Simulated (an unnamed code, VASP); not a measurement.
# Cross-check of SnH2 between VASP and the unnamed code

One calculation is typed for both programs; each brings its own data sets. How far apart do they land? The cell is generated by rule, not measured, and may not be a known phase. The cell is taken from a series of runs on this material, whose earlier steps may have relaxed, scaled, displaced or heated it; both programs get it as it stands.

Calculated with the unnamed code; plane waves, with VASP 6.6.1 beside it; PBE.

The structure was built from a prototype and need not be the compound's stable phase.

### Step 1. Set-up

The structure is tetragonal, space group I-42d (No. 122). Conventional cell: a = 6.870 Å, b = 6.870 Å, c = 7.284 Å, α = 90.00°, β = 90.00°, γ = 90.00°. Sn has 4 H at 2.14 to 2.17 Å nearest. Nearest to H lie 2 Sn at 2.14 to 2.17 Å. Farther neighbours are not listed.

### Step 2. VASP: single point, PBE, pair 1

A single point takes one fixed geometry, so differences don't come from the geometry; what else differs is listed under the comparison.

Lines of VASP's logs that name or quote its potential files are left out.

INCAR reads:

```
SYSTEM = SnH2
PREC = Accurate
ENCUT = 500
EDIFF = 1E-06
NELM = 120
ISMEAR = 1
SIGMA = 0.2
LREAL = .FALSE.
ALGO = Normal
GGA = PE
NBANDS = 44
LORBIT = 11
LWAVE = .FALSE.
LCHARG = .FALSE.
ISIF = 2
LASPH = .TRUE.
GGA_COMPAT = .FALSE.
KPAR = 2
```

POSCAR reads:

```
SnH2
1.0
    4.8575969519      0.0000000000      3.6419952209
    4.8575969519      0.0000000000     -3.6419952209
    0.0000000000      4.8575969519      3.6419952209
Sn H
4 8
Direct
    0.0000172846      0.0000000000      0.9999827154
    0.4999827154      0.5000000000      0.0000172846
    0.2500000000      0.2499827154      0.4999827154
    0.7500000000      0.7500172846      0.5000172846
    0.0104805556      0.3000993571      0.3115651222
    0.4895194444      0.8220456778      0.3105799127
    0.9885342349      0.6999006429      0.6894200873
    0.5114657651      0.1779543223      0.6884348778
    0.5500993571      0.2614657651      0.1894200873
    0.0720456777      0.7385342349      0.1884348778
    0.9499006429      0.2395194444      0.8115651222
    0.4279543222      0.7604805556      0.8105799127
```

KPOINTS reads:

```
Automatic mesh
0
Gamma
8 8 8
0 0 0
```

The projector-augmented-wave data sets are Sn_d and H (PBE family, release 64).

Run with:

```bash
mpirun -np 2 vasp_std
```

Numbers of over 12 decimals in the logs are rounded to 6 here.

The log of the run:

```text
[banner, memory and clock lines left out]
running    2 mpi-ranks, on    1 nodes
 distrk:  each k-point on    1 cores,    2 groups
 distr:  one band on    1 cores,    1 groups

 POSCAR found type information on POSCAR SnH
 POSCAR found :  2 types and      12 ions
 LDA part: xc-table for (Slater+PW92), standard interpolation
 POSCAR, INCAR and KPOINTS ok, starting setup
 FFT: planning ... GRIDC
 FFT: planning ... GRID_SOFT
 FFT: planning ... GRID
 WAVECAR not read
 entering main loop
       N       E                     dE             d eps       ncg     rms          rms(c)
DAV:   1     0.611068471865E+03    0.61107E+03   -0.29720E+04  5460   0.191E+03
DAV:   2     0.569051464382E+02   -0.55416E+03   -0.53444E+03  5200   0.534E+02
DAV:   3    -0.331229489537E+02   -0.90028E+02   -0.87128E+02  5924   0.183E+02
DAV:   4    -0.381705852058E+02   -0.50476E+01   -0.49880E+01  6084   0.456E+01
DAV:   5    -0.383268910244E+02   -0.15631E+00   -0.15610E+00  7104   0.833E+00    0.701E+00
DAV:   6    -0.370721539195E+02    0.12547E+01   -0.82645E-01  6492   0.554E+00    0.336E+00
DAV:   7    -0.368247054677E+02    0.24745E+00   -0.11126E+00  6152   0.401E+00    0.765E-01
DAV:   8    -0.368381918316E+02   -0.13486E-01   -0.12134E-01  5952   0.269E+00    0.329E-01
DAV:   9    -0.368357572493E+02    0.24346E-02   -0.10742E-02  6532   0.106E+00    0.170E-01
DAV:  10    -0.368359516409E+02   -0.19439E-03   -0.24656E-03  6392   0.276E-01    0.669E-02
DAV:  11    -0.368360431773E+02   -0.91536E-04   -0.90691E-04  6464   0.213E-01    0.408E-02
DAV:  12    -0.368359951714E+02    0.48006E-04   -0.12577E-04  5856   0.815E-02    0.133E-02
DAV:  13    -0.368359914086E+02    0.37627E-05   -0.33857E-05  6412   0.252E-02    0.340E-03
DAV:  14    -0.368359919506E+02   -0.54199E-06   -0.26295E-06  4564   0.800E-03
   1 F= -.36835992E+02 E0= -.36837743E+02  d E =0.525356E-02
```

From OUTCAR (step 2):

```text
ion  position               nearest neighbor table
   1  0.000  0.000  1.000-   5 2.14   7 2.14  11 2.17  12 2.17  10 2.30   9 2.30   2 3.64   2 3.64

  LATTYP: Found a body centered tetragonal cell.
 ALAT       =     6.8696794899
 C/A-ratio  =     1.0603100847

 Subroutine GETGRP returns: Found  8 space group operations
 (whereof  2 operations were pure point group operations)

The static configuration has the point symmetry C_2 .
 The point group associated with its full space group is D_2d.

 Found     59 irreducible k-points:

   k-points           NKPTS =     59   k-points in BZ     NKDIM =     59   number of bands    NBANDS=     44

   dimension x,y,z NGX =    48 NGY =   48 NGZ =   48
   dimension x,y,z NGXF=    96 NGYF=   96 NGZF=   96

   ENCUT  =  500.0 eV  36.75 Ry    6.06 a.u.  11.07 11.07 11.07*2*pi/ulx,y,z

   NELECT =      64.0000    total number of electrons

 k-points in reciprocal lattice and weights: Automatic mesh
   0.00000000  0.00000000  0.00000000       0.002
   0.12500000  0.00000000  0.00000000       0.016
   0.25000000  0.00000000  0.00000000       0.016
   0.37500000  0.00000000 -0.00000000       0.016
   0.50000000  0.00000000  0.00000000       0.008
   0.12500000  0.12500000  0.00000000       0.008
   0.25000000  0.12500000  0.00000000       0.031
   0.37500000  0.12500000 -0.00000000       0.031
   0.50000000  0.12500000 -0.00000000       0.031
[...]
0.37500000 -0.37500000  0.37500000       0.004
   0.50000000  0.50000000  0.50000000       0.002

 average (electrostatic) potential at core
       1-102.5614       2-102.5614       3-102.5614       4-102.5614       5 -32.2947
       6 -32.2947       7 -32.2947       8 -32.2947       9 -32.2947      10 -32.2947
      11 -32.2947      12 -32.2947

 E-fermi :   4.9980

 k-point     1 :       0.0000    0.0000    0.0000
  band No.  band energies     occupation
    ...
     29       0.2558      2.00000
     30       0.2675      2.00000
     31       2.9637      2.00000
     32       3.8778      2.00000
     33       3.9971      2.00000
     34       6.3694     -0.00000
     35       6.9959     -0.00000
     36       7.3726     -0.00000
     37       7.3726     -0.00000
     38       9.5352      0.00000
    ...

 k-point     2 :       0.1250    0.0000    0.0000
  band No.  band energies     occupation
    ...
     29       0.3239      2.00000
     30       0.9328      2.00000
     31       2.6544      2.00000
     32       4.1157      2.00000
     33       4.2376      2.00000
     34       6.3878     -0.00000
     35       7.1127     -0.00000
     36       7.1801     -0.00000
     37       7.4601     -0.00000
     38       8.4729     -0.00000
    ...

 k-point     3 :       0.2500    0.0000    0.0000
  band No.  band energies     occupation
    ...
     28       0.7382      2.00000
     29       1.0837      2.00000
     30       1.6692      2.00000
     31       1.9586      2.00000
     32       4.6818      2.04789
     33       5.0906      0.30209
     34       5.5711     -0.00039
     35       6.9409     -0.00000
     36       7.4288     -0.00000
     37       7.6161     -0.00000
    ...

  Total       -0.1428297     -0.1428297      0.3984614      0.0000000      0.0000000      0.0000000
  in kB       -1.3314255     -1.3314255      3.7143644      0.0000000      0.0000000      0.0000000
  external PRESSURE =       0.3505045 kB  Pullay stress =       0.0000000 kB

  energy-cutoff  :      500.00
  volume of cell :      171.87
      direct lattice vectors                 reciprocal lattice vectors
     4.857596952  0.000000000  3.641995221     0.102931553 -0.102931553  0.137287385
     4.857596952  0.000000000 -3.641995221     0.102931553  0.102931553 -0.137287385
     0.000000000  4.857596952  3.641995221     0.000000000  0.205863107  0.000000000

 POSITION                                       TOTAL-FORCE (eV/Angst)
 -----------------------------------------------------------------------------------
      0.00008      4.85751      3.64200         0.022774     -0.022774     -0.000000
      4.85751      0.00008     -0.00000        -0.022774      0.022774     -0.000000
      2.42871      2.42871      1.82100        -0.022774     -0.022774     -0.000000
      7.28648      2.42888      1.82100         0.022774      0.022774     -0.000000
      1.50867      1.51346      0.07993        -0.002858      0.007848      0.165397
      6.37105      1.50867     -0.07993         0.007848     -0.002858     -0.165397
      8.20174      3.34892      3.56207        -0.007848      0.002858     -0.165397
      3.34892      3.34414      3.72192         0.002858     -0.007848      0.165397
      3.94226      0.92013      1.74107         0.007848      0.002858     -0.165397
      3.93747      0.91534     -1.74107        -0.002858     -0.007848      0.165397
      5.77772      3.94226      5.54292         0.002858      0.007848      0.165397
      5.77294      3.93747      1.74107        -0.007848     -0.002858     -0.165397
 -----------------------------------------------------------------------------------
    total drift:                               -0.000000      0.000000      0.000000

  FREE ENERGIE OF THE ION-ELECTRON SYSTEM (eV)
  ---------------------------------------------------
  free  energy   TOTEN  =       -36.8359919506 eV

  energy  without entropy=      -36.8412455062  energy(sigma->0) =      -36.83774314

 total charge
# of ion       s       p       d       tot
------------------------------------------
    1        1.334   0.798  10.000  12.132
    2        1.334   0.798  10.000  12.132
    3        1.334   0.798  10.000  12.132
    4        1.334   0.798  10.000  12.132
    5        0.483   0.009   0.000   0.492
    6        0.483   0.009   0.000   0.492
    7        0.483   0.009   0.000   0.492
    8        0.483   0.009   0.000   0.492
    9        0.483   0.009   0.000   0.492
   10        0.483   0.009   0.000   0.492
   11        0.483   0.009   0.000   0.492
   12        0.483   0.009   0.000   0.492
--------------------------------------------------
tot          9.199   3.263  40.000  52.462

[... 3 further parts left out ...]
```

The run ends at a pressure of 0.04 GPa, with forces up to 0.17 eV/Å.

### Step 3. The unnamed code: single point, PBE, pair 1

The unnamed code runs on its default PAW (the set named soft_2) files.

The same cell, functional, mesh and smearing now go to the unnamed code, which takes its cutoff from its data sets.

input.yaml reads:

```yaml
crystal:
  lattice:
    - [4.8575969519, 0.0, 3.6419952209]
    - [4.8575969519, 0.0, -3.6419952209]
    - [0.0, 4.8575969519, 3.6419952209]
  atoms:
    - { symbol: Sn, position: [1.72846e-05, 0.0, -1.72846e-05] }
    - { symbol: Sn, position: [0.4999827154, 0.5, 1.72846e-05] }
    - { symbol: Sn, position: [0.25, 0.2499827154, 0.4999827154] }
    - { symbol: Sn, position: [0.75, 0.7500172846, 0.5000172846] }
    - { symbol: H, position: [0.0104805556, 0.3000993571, 0.3115651222] }
    - { symbol: H, position: [0.4895194444, 0.8220456777, 0.3105799127] }
    - { symbol: H, position: [-0.0114657651, 0.6999006429, 0.6894200873] }
    - { symbol: H, position: [0.5114657651, 0.1779543223, 0.6884348778] }
    - { symbol: H, position: [0.5500993571, 0.2614657651, 0.1894200873] }
    - { symbol: H, position: [0.0720456777, 0.7385342349, 0.1884348778] }
    - { symbol: H, position: [0.9499006429, 0.2395194444, 0.8115651222] }
    - { symbol: H, position: [0.4279543223, 0.7604805556, 0.8105799127] }
kpoints:
  mp_grid: { grid: [8, 8, 8] }
hamiltonian:
  xc: pbe
scf:
  occupations: { method: methfessel_paxton, width: 0.2 }
output:
  forces: true
  stress: true
  eigenvalues: true
```

Run with:

```bash
dft run input.yaml --threads 8 --pin off --max-ram 14336MiB --backend cpu --events-out ev --progress --plain --runs-dir out
```

The log of the run:

```text
Engine: dft, aarch64-unknown-linux-gnu
Pseudopotentials: kind: paw
Pseudopotential: Sn, paw, valence charge 14, recommended cutoff 420 eV (normal), Sn.paw
Pseudopotential: H, paw, valence charge 1, recommended cutoff 420 eV (normal), H.paw
Functional definition: PBE
  parameter kappa = 0.804
  parameter beta = 0.066725
  exchange = pbe_x(kappa = kappa, mu = beta*pi^2/3)
  correlation = pbe_c(beta = beta)
Crystal: 12 atoms, lattice volume = 171.875 Å³
Basis set: ecut = 420 eV, 3329 PW (Γ), exchange–correlation on 90×90×90 points (8 copies of the dense FFT grid, shifted against one another)
Bands: 44, of which v1, the nominal top of the filled ones, is band 32 counted from 1 (31 counted from 0)
Symmetry: 8 space group operations
Space group: I-42d (ITA 122), of the structure as read, at distance tolerance 5.6e-5 Å
k-points: 59 of 512 (time reversal used)
Non-local potential: Sn, projectors of the file, l = 0: 2, l = 1: 2, l = 2: 2, l = 3: 2
Non-local potential: H, projectors of the file, l = 0: 2, l = 1: 1
PAW form: soft (Blöchl's): semilocal exchange-correlation on the pseudo side does not see the compensation charge
PAW one-centre angular grid: Sn, 590 points (default); XC on 64 Gauss nodes
PAW one-centre angular grid: H, 110 points (default); XC on 64 Gauss nodes
Initial density: superposition of atomic densities (neutral atoms: chi_scale 0, normalization atom), corrected by the library's trained network
Initial wavefunctions: pseudopotential atomic-orbital guess
Functional: x = pbe(κ = 0.804, μ = 0.219515), c = pbe(β = 0.066725)
SCF iter   1: F=—  HF=-24218.205330 eV  |F-HF|=—  |Δ(HF+E_count)|=         —  Δρ=3.07e-3  dr2=2.15e-2  ethr=1.77e-3  ⟨swp⟩=6.8  Hψ=10963  notcnv=0  defer=1
preconditioner: auto → Kerker (q_TF=auto, 2.314 Å⁻¹)  [metal: Δε(μ)=0.038 eV  Ē_g=18.861 eV  σ=0.200 eV  W_gap=0.16  n_scr=42 (ndim 8)  ℏωp=22.7 eV  f_vac=0.000  D(μ)=2.02/eV (n_scr^D=12)]
SCF iter   2: F=—  HF=-24218.198772 eV  |F-HF|=—  |Δ(HF+E_count)|=   6.56e-3  S|Δr|=    0.00e0  Δρ=1.65e-3  dr2=5.65e-3  ethr=3.35e-5  ⟨swp⟩=2.8  Hψ=5060  notcnv=0  defer=1
SCF iter   3: F=—  HF=-24218.197955 eV  |F-HF|=—  |Δ(HF+E_count)|=   8.17e-4  S|Δr|=    0.00e0  Δρ=4.85e-4  dr2=6.36e-4  ethr=8.82e-6  ⟨swp⟩=2.7  Hψ=3977  notcnv=0  defer=1
SCF iter   4: F=—  HF=-24218.197872 eV  |F-HF|=—  |Δ(HF+E_count)|=   8.31e-5  S|Δr|=    0.00e0  Δρ=2.30e-4  dr2=1.08e-4  ethr=9.93e-7  ⟨swp⟩=3.0  Hψ=4358  notcnv=0  defer=1
SCF iter   5: F=—  HF=-24218.197895 eV  |F-HF|=—  |Δ(HF+E_count)|=   2.28e-5  S|Δr|=    0.00e0  Δρ=5.55e-5  dr2=5.01e-6  ethr=1.68e-7  ⟨swp⟩=2.0  Hψ=4269  notcnv=0  defer=1
SCF iter   6: F=—  HF=-24218.197923 eV  |F-HF|=—  |Δ(HF+E_count)|=   2.81e-5  S|Δr|=    0.00e0  Δρ=2.02e-5  dr2=7.83e-7  ethr=7.83e-9  ⟨swp⟩=2.0  Hψ=4266  notcnv=0  defer=1
SCF iter   7: F=—  HF=-24218.197923 eV  |F-HF|=—  |Δ(HF+E_count)|=   2.16e-7  S|Δr|=    0.00e0  Δρ=5.62e-6  dr2=1.02e-7  ethr=1.22e-9  ⟨swp⟩=2.0  Hψ=4268  notcnv=0  defer=1
SCF iter   8: F=-24218.197923 eV  HF=-24218.197923 eV  |F-HF|=1.84e-9  |Δ(HF+E_count)|=   4.38e-8  S|Δr|=    0.00e0  Δρ=2.91e-6  dr2=1.87e-8  ethr=1.56e-10  ⟨swp⟩=9.6  Hψ=9985  notcnv=0
SCF 1 converged in 8 iterations: F = -24218.197923 eV  dr2 = 1.87e-8
  greatest PAW one-centre occupation: 0.992 electrons in one spin orbital (limit 2), on the Sn atom at site 3 (counted from 0), in its partial waves of l = 2
SCF converged after 8 iterations
Stability not checked: this state was not tested for a lower state beside it, because cold or Methfessel-Paxton smearing, or corrected tetrahedra, fill the levels in a way that the test cannot read (fill_not_monotonic; see scf.lower_state_search)
Free energy (F): -24218.197923 eV
Harris-Foulkes:  -24218.197923 eV  (|F-HF|=1.84e-9)
Internal energy: -24218.203213 eV  (E = F + TS)
E sigma→0 (E₀):  -24218.199246 eV
Entropy (-TS):   0.005290 eV (0.441 meV/atom)
Fermi energy:    6.868676 eV
--- Per-component energies (eV) ---
  E_band       = -564.042707
  E_kinetic    = 843.359355
  E_local      = -4422.845486  (includes V_loc(G=0)·N_el)
  E_nonlocal   = -120.485336
  E_hartree    = 2509.654307
  E_xc         = -1600.482351
  E_vxc        = -473.749397  (∫ρ·V_xc dr)
  E_paw        = -16539.164138  (= ΣΔE_a)
  E_vpaw       = -1409.613536  (= ΣTr[D̂ρ^β])
  E_aug_tail   = -0.008455  (compensation charges beyond the density's cutoff)
  E_ewald      = -4888.231110
  E_smearing   = 0.005290  (= −TS)
  E_closure    = 0.000000  (closes the sum)
  Σ components = -24218.197923   (vs F -24218.197923, Δ=0.00e0)
--- Forces (eV/Å), atoms counted from 1 ---
  atom   1  Sn     0.02414608    -0.02414608    -0.00000000
  atom   2  Sn    -0.02414608     0.02414608     0.00000000
  atom   3  Sn    -0.02414608    -0.02414608     0.00000000
  atom   4  Sn     0.02414608     0.02414608    -0.00000000
  atom   5  H     -0.00237034     0.00848834     0.16718209
  atom   6  H      0.00848834    -0.00237034    -0.16718209
  atom   7  H     -0.00848834     0.00237034    -0.16718209
  atom   8  H      0.00237034    -0.00848834     0.16718209
  atom   9  H      0.00848834     0.00237034    -0.16718209
  atom  10  H     -0.00237034    -0.00848834     0.16718209
  atom  11  H      0.00237034     0.00848834     0.16718209
  atom  12  H     -0.00848834    -0.00237034    -0.16718209
  max |Σ_I F_I| component: 5.55e-17 eV/Å
--- Stress (GPa, compression-positive) ---
        0.007243      -0.000000      -0.000000
       -0.000000       0.007243      -0.000000
       -0.000000      -0.000000       0.519255
  P = ⅓ Tr σ = 0.1779 GPa (1.779 kbar)
--- Band table (eV; the first three rows and the last of 59) ---
  k-point 0: bands = [... 28 lower, 2.1248, 2.1366, 4.8319, 5.7486, 5.8688, 8.2404, 8.8657, 9.2435, ... 8 higher]
  k-point 1: bands = [... 28 lower, 2.8479, 2.8538, 4.7215, 5.9119, 6.0008, 8.3288, 8.6109, 8.9851, ... 8 higher]
  k-point 2: bands = [... 28 lower, 3.8283, 3.8366, 4.4644, 6.3407, 6.3930, 7.4920, 8.5832, 9.1030, ... 8 higher]
  k-point 58: bands = [... 28 lower, 3.2082, 3.2082, 7.2033, 7.2033, 8.2726, 8.2726, 9.8485, 9.8485, ... 8 higher]
```

Elapsed: 8.9 s, on 8 threads of Arm Neoverse N1, shared host; peak memory 0.77 GiB.

The run ends at a pressure of 0.18 GPa, with forces up to 0.17 eV/Å.

### Step 4. Comparison

Known differences besides the potentials themselves: the cutoff is 420 eV in the unnamed code and 500 eV in VASP. Total energies have different zeros and are not compared.

Both answers:

```tsv
quantity	unnamed code	VASP	difference
pressure (GPa)	0.18	0.04	+0.14
```

Forces on 7 of the 12 atoms, those with the largest forces and the largest differences (eV/Å; atoms numbered as in POSCAR):

```tsv
atom	unnamed code x, y, z	VASP x, y, z
H5	-0.002, 0.008, 0.167	-0.003, 0.008, 0.165
H7	-0.008, 0.002, -0.167	-0.008, 0.003, -0.165
H8	0.002, -0.008, 0.167	0.003, -0.008, 0.165
H9	0.008, 0.002, -0.167	0.008, 0.003, -0.165
H10	-0.002, -0.008, 0.167	-0.003, -0.008, 0.165
H11	0.002, 0.008, 0.167	0.003, 0.008, 0.165
H12	-0.008, -0.002, -0.167	-0.008, -0.003, -0.165
```

The forces differ by 1.1 meV/Å r.m.s., which is 1.4 % of the r.m.s. force of 0.079 eV/Å (both taken over all components).

### Step 5. The unnamed code: single point, PBE, pair 2

A single point takes one fixed geometry, so differences don't come from the geometry; what else differs is listed under the comparison.

The cell is taken from a series of runs on this material, whose earlier steps may have relaxed, scaled, displaced or heated it; both programs get it as it stands.

input.yaml reads:

```yaml
crystal:
  lattice:
    - [4.8575969519, 0.0, 3.6419952209]
    - [4.8575969519, 0.0, -3.6419952209]
    - [0.0, 4.8575969519, 3.6419952209]
  atoms:
    - { symbol: Sn, position: [3.0248e-05, 0.0, -3.0248e-05] }
    - { symbol: Sn, position: [0.499969752, 0.5, 3.0248e-05] }
    - { symbol: Sn, position: [0.25, 0.249969752, 0.499969752] }
    - { symbol: Sn, position: [0.75, 0.750030248, 0.500030248] }
    - { symbol: H, position: [0.0183409722, 0.2918694869, 0.3119345757] }
    - { symbol: H, position: [0.4816590278, 0.830275548, 0.3102104591] }
    - { symbol: H, position: [-0.0200650888, 0.7081305131, 0.6897895409] }
    - { symbol: H, position: [0.5200650888, 0.169724452, 0.6880654243] }
    - { symbol: H, position: [0.5418694869, 0.2700650888, 0.1897895409] }
    - { symbol: H, position: [0.080275548, 0.7299349112, 0.1880654243] }
    - { symbol: H, position: [0.9581305131, 0.2316590278, 0.8119345757] }
    - { symbol: H, position: [0.419724452, 0.7683409722, 0.8102104591] }
kpoints:
  mp_grid: { grid: [8, 8, 8] }
hamiltonian:
  xc: pbe
scf:
  occupations: { method: methfessel_paxton, width: 0.2 }
output:
  forces: true
  stress: true
  eigenvalues: true
```

The log of the run:

```text
[...]
Crystal: 12 atoms, lattice volume = 171.875 Å³
Basis set: ecut = 420 eV, 3329 PW (Γ), exchange–correlation on 90×90×90 points (8 copies of the dense FFT grid, shifted against one another)
Bands: 44, of which v1, the nominal top of the filled ones, is band 32 counted from 1 (31 counted from 0)
Symmetry: 8 space group operations
[...]
k-points: 59 of 512 (time reversal used)
[...]
k-point 0: bands = [... 28 lower, 2.1136, 2.1492, 4.7191, 5.7067, 6.0422, 8.1909, 8.8687, 9.2365, ... 8 higher]
  k-point 1: bands = [... 28 lower, 2.8627, 2.8794, 4.6470, 5.8681, 6.1273, 8.2772, 8.6139, 8.9911, ... 8 higher]
  k-point 2: bands = [... 28 lower, 3.8238, 3.8485, 4.4496, 6.2855, 6.4417, 7.5094, 8.5153, 9.1335, ... 8 higher]
  k-point 58: bands = [... 28 lower, 3.2088, 3.2088, 7.0252, 7.0252, 8.5080, 8.5080, 9.7735, 9.7735, ... 8 higher]
[key lines of the parts left out:]
SCF converged after 8 iterations
Free energy (F): -24218.301224 eV
Fermi energy:    6.809154 eV
P = ⅓ Tr σ = 0.4268 GPa (4.268 kbar)
```

It took 9 s on 8 threads of Arm Neoverse N1, shared host; peak memory 0.78 GiB.

The run ends at a pressure of 0.43 GPa, with forces up to 0.25 eV/Å.

(Continued in part 2 of 2.)

[Lines on the potential files, build, host, timing and source positions are cut from VASP's logs without a mark.]

[Logs are printed without paths, hosts, clocks, repeated set-up lines and the standing remarks that a program may print on its own settings, such as how far it seeks lower states.]

[Hosts, paths, dates, database ids (printed as entryN), source tags and the programs' standing remarks are cut or masked in the printed files.]

[VASP runs that did not converge can be left out without a line of their own.]
